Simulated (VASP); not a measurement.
# In₈As₇: saddle point by the improved dimer method

In₈As₇, defect, 15 atoms in the cell. PBE, improved dimer method; PAW potentials In_d, As (PBE set).

Path: a As atom hops into a neighbouring As vacancy; Atoms free in the vibrations (from 0): 2, 3, 4, 7, 8.

## Input

INCAR.step1:
```
PREC = Accurate
ENCUT = 250
EDIFF = 1E-7
ISMEAR = 0
SIGMA = 0.05
LREAL = F
LASPH = T
NELM = 100
ALGO = Normal
LWAVE = F
LCHARG = F
ISYM = 0
KPAR = 4
IBRION = 2
NSW = 100
ISIF = 2
EDIFFG = -0.005
POTIM = 0.5
```

INCAR.step2, as INCAR.step1 but for:
```
- EDIFF = 1E-7
- EDIFFG = -0.005
+ EDIFF = 1E-6
+ EDIFFG = -0.02
```

INCAR.step3, as INCAR.step2 but for:
```
- IBRION = 2
- NSW = 100
- ISIF = 2
- POTIM = 0.5
+ IBRION = 44
+ NSW = 300
```

INCAR.step4:
```
PREC = Accurate
ENCUT = 250
EDIFF = 1E-7
ISMEAR = 0
SIGMA = 0.05
LREAL = F
LASPH = T
NELM = 100
ALGO = Normal
LWAVE = F
LCHARG = F
ISYM = 0
KPAR = 4
IBRION = 5
NFREE = 2
POTIM = 0.015
NSW = 1
```

KPOINTS:
```
k-points
0
Gamma
  2 2 2
```

POSCAR.step1:
```
In8As7
1.0
    0.0000000000      6.0360000000      6.0360000000
    6.0360000000      0.0000000000      6.0360000000
    6.0360000000      6.0360000000      0.0000000000
In As
8 7
Direct
    0.0000000000      0.0000000000      0.0000000000
    0.0000000000      0.0000000000      0.5000000000
    0.0000000000      0.5000000000      0.0000000000
    0.0000000000      0.5000000000      0.5000000000
    0.5000000000      0.0000000000      0.0000000000
    0.5000000000      0.0000000000      0.5000000000
    0.5000000000      0.5000000000      0.0000000000
    0.5000000000      0.5000000000      0.5000000000
    0.3750000000      0.3750000000      0.8750000000
    0.3750000000      0.8750000000      0.3750000000
    0.3750000000      0.8750000000      0.8750000000
    0.8750000000      0.3750000000      0.3750000000
    0.8750000000      0.3750000000      0.8750000000
    0.8750000000      0.8750000000      0.3750000000
    0.8750000000      0.8750000000      0.8750000000
```

POSCAR.step2:
```
In8As7
1.0
    0.0000000000      6.0360000000      6.0360000000
    6.0360000000      0.0000000000      6.0360000000
    6.0360000000      6.0360000000      0.0000000000
In As
8 7
Direct
    0.0000000000      0.0000000000      0.0000000000
    0.0000000000      0.0000000000      0.5000000000
    0.0000000000      0.5000000000      0.0000000000
    0.0000000000      0.5000000000      0.5000000000
    0.5000000000      0.0000000000      0.0000000000
    0.5000000000      0.0000000000      0.5000000000
    0.5000000000      0.5000000000      0.0000000000
    0.5000000000      0.5000000000      0.5000000000
    0.3750000000      0.3750000000      0.3750000000
    0.3750000000      0.8750000000      0.3750000000
    0.3750000000      0.8750000000      0.8750000000
    0.8750000000      0.3750000000      0.3750000000
    0.8750000000      0.3750000000      0.8750000000
    0.8750000000      0.8750000000      0.3750000000
    0.8750000000      0.8750000000      0.8750000000
```

POSCAR.step3:
```
In8As7                                  
1.0
    0.0000000000      6.0360000000      6.0360000000
    6.0360000000      0.0000000000      6.0360000000
    6.0360000000      6.0360000000      0.0000000000
In As
8 7
Direct
   -0.0070953248      0.0081460219      0.0156748708
    0.0027668865      0.0022140443      0.5120796444
    0.0198099965      0.4863894810      0.0161964384
    0.0125052311      0.4955087692      0.5121385157
    0.4884131506      0.0171770462      0.0186497561
    0.4920296500      0.0163812306      0.5062213362
    0.4797676313      0.4835757542      0.0386709793
    0.5329139777      0.5362112439      0.4837361694
    0.3467065300      0.3440866832      0.6712635063
    0.3762409960      0.8843444517      0.3858758856
    0.3836922739      0.8612286018      0.8919688083
    0.8830211115      0.3764822680      0.3883805463
    0.8655244530      0.3732746728      0.8939870264
    0.8770327813      0.8708068829      0.3906980768
    0.8717077184      0.8739968007      0.8910146574

    0.0303366039      0.0303378399     -0.0002596970
    0.0638056180      0.0638066303     -0.0002539203
    0.0062967892      0.0878456480      0.0577651021
    0.0882220875      0.0059166851     -0.0576278826
    0.0878447097      0.0062976098      0.0577645238
    0.0059198351      0.0882190086     -0.0576238949
   -0.0515797868     -0.0515797555      0.0001257271
    0.1457225552      0.1457222444      0.0001092478
   -0.6589917949     -0.6589910746     -0.0000335770
    0.0308538032      0.0308252081     -0.0000012366
    0.0633210188      0.0632830929      0.0000018293
    0.0308239542      0.0308532506     -0.0000024539
    0.0632833784      0.0633224978      0.0000007217
    0.0470721424      0.0470712933      0.0162511575
    0.0470690861      0.0470698212     -0.0162156471
```

POSCAR.step4:
```
In8As7
1.0
    0.0000000000      6.0360000000      6.0360000000
    6.0360000000      0.0000000000      6.0360000000
    6.0360000000      6.0360000000      0.0000000000
In As
8 7
Selective dynamics
Direct
    0.0002629065      0.0006956618      0.0153958804  F F F
    0.0112892355      0.0116408688      0.5049420304  F F F
    0.0221831127      0.4975288223      0.9745753287  T T T
    0.0172781394      0.4984397044      0.5429927292  T T T
    0.4975392502      0.0191190660      0.9733754739  T T T
    0.4979147870      0.0211852669      0.5386283225  F F F
    0.4307839356      0.4309649817      0.0866958058  F F F
    0.5514838829      0.5520577817      0.4639822165  T T T
    0.3334452747      0.3337992560      0.6817772690  T T T
    0.3887757549      0.9261419246      0.3577843821  F F F
    0.3727720373      0.8193120192      0.9183069580  F F F
    0.9255358493      0.3891506172      0.3598791328  F F F
    0.8191998677      0.3727028279      0.9227825997  F F F
    0.8785550994      0.8787312726      0.3956820748  F F F
    0.8780179299      0.8783538812      0.8797560137  F F F
```

POSCAR.step5:
```
In8As7
1.0
    0.0000000000      6.0360000000      6.0360000000
    6.0360000000      0.0000000000      6.0360000000
    6.0360000000      6.0360000000      0.0000000000
In As
8 7
Selective dynamics
Direct
    0.0030077185      0.0030085918      0.0030081313  F F F
    0.0030071044      0.0030080109      0.4909757704  F F F
    0.0030071309      0.4909759436      0.0030076560  T T T
    0.0524634347      0.4825122586      0.4825122788  T T T
    0.4909756808      0.0030078510      0.0030074202  T T T
    0.4825134376      0.0524598458      0.4825134846  F F F
    0.4825128701      0.4825128904      0.0524616081  F F F
    0.4825152202      0.4825152395      0.4825152235  T T T
    0.3807519837      0.3807526400      0.8692483057  T T T
    0.3807519498      0.8692482874      0.3807522383  F F F
    0.3807530882      0.8692459374      0.8692463863  F F F
    0.8692481953      0.3807527823      0.3807524561  F F F
    0.8692458769      0.3807538875      0.8692454422  F F F
    0.8692463695      0.8692454842      0.3807534936  F F F
    0.8749999395      0.8750003497      0.8750001048  F F F
```

Commands (each step's output is kept before the next begins):
```
cat potpaw_PBE.64/In_d/POTCAR potpaw_PBE.64/As/POTCAR > POTCAR
cp INCAR.step1 INCAR
cp POSCAR.step1 POSCAR
mpirun -np 4 vasp_std > vasp.out
cp INCAR.step2 INCAR
cp POSCAR.step2 POSCAR
mpirun -np 4 vasp_std > vasp.out
# the block under the positions in POSCAR is the starting axis: the straight line between the two relaxed ends
cp INCAR.step3 INCAR
cp POSCAR.step3 POSCAR
mpirun -np 4 vasp_std > vasp.out
# POSCAR: the saddle point
cp INCAR.step4 INCAR
cp POSCAR.step4 POSCAR
mpirun -np 4 vasp_std > vasp.out
# POSCAR: the relaxed minimum
cp POSCAR.step5 POSCAR
mpirun -np 4 vasp_std > vasp.out
```

## Result

- Barrier (eV): 0.910
- Barrier with zero-point energies (eV): 0.895
- Imaginary frequency (cm⁻¹): 66
- Imaginary modes at the saddle: 1
- Attempt frequency (THz): 9.2
- Force evaluations of the dimer: 84
- Largest force left (eV/Å): 0.0191
- Ionic steps, all stages: 169
- Electronic steps, all stages: 1205

Vibrations (cm⁻¹; a negative value is imaginary):

| Mode | Minimum | Saddle |
|---|---|---|
| 1 | 201 | 200 |
| 2 | 196 | 143 |
| 3 | 172 | 140 |
| 4 | 141 | 134 |
| 5 | 140 | 129 |
| 6 | 129 | 126 |
| 7 | 116 | 116 |
| 8 | 114 | 111 |
| 9 | 111 | 108 |
| 10 | 109 | 97 |
| 11 | 106 | 75 |
| 12 | 88 | 73 |
| 13 | 76 | 68 |
| 14 | 72 | 46 |
| 15 | 44 | -66 |

Harmonic rate, classical:

| Temperature (K) | Jumps per second |
|---|---|
| 300 | 0.0048 |
| 600 | 2.1e+05 |
| 900 | 7.4e+07 |

The cell is InAs (16 atoms) with one As atom missing.

Limits: the cell holds 15 atoms, so the vacancy or interstitial meets its own images and the barrier isn't that of a lone defect; the attempt frequency counts five atoms alone, the hopping one and four around it, while all others are held.

VASP 6.6.1 took 2365 s on 4 cores (Intel Xeon 6975P-C (Granite Rapids)), a shared host.
